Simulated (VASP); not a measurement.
# Bi2CaMg2 (space group P-3m1): computed properties

Level of theory: PBEsol GGA, VASP's PBE PAW potentials (set 64) (plane waves; VASP).

```
Item                                                                                                               Result
---------------------------------------------  --------------------------------------------------------------------------
space group                                                                                                   P-3m1 (164)
cell                                           a = 4.738 Å, b = 4.738 Å, c = 7.582 Å, α = 90.00°, β = 90.00°, γ = 120.00°
volume per atom                                                                                             29.49 Å³/atom
band gap (over mesh and band path)                                                                                0.49 eV
smallest direct gap (over mesh and band path)                                                                     0.49 eV
band-edge character                                                                                        direct, Γ to Γ
density                                                                                                        5.71 g/cm³
```

Bi₂CaMg₂ is taken in the trigonal space group P-3m1 (No. 164), Pearson symbol hP5. Conventional cell: a = b = 4.7383 Å, c = 7.5824 Å, α = β = 90.00°, γ = 120.00°. Ca on 1a sees 6 Bi at 3.275 Å and 6 Mg at 3.923 Å and 6 Ca at 4.738 Å. Mg on 2d is surrounded by 4 Bi at 2.917–2.971 Å and 3 Mg at 3.365 Å and 3 Ca at 3.923 Å. Bi on 2d sees 4 Mg at 2.917–2.971 Å and 3 Ca at 3.275 Å. (Neighbours: up to the widest gap in distance over summed covalent radii, below 1.35, at either atom.)

Unless said otherwise, spin-orbit coupling is left out, though it shifts the bands of the heavy elements here.

The structure comes from a computed database's Bi2CaMg2 entry (P-3m1); how it stands against other phases isn't given here. It was relaxed first. Symmetry was kept, so distortions that lower it aren't found.
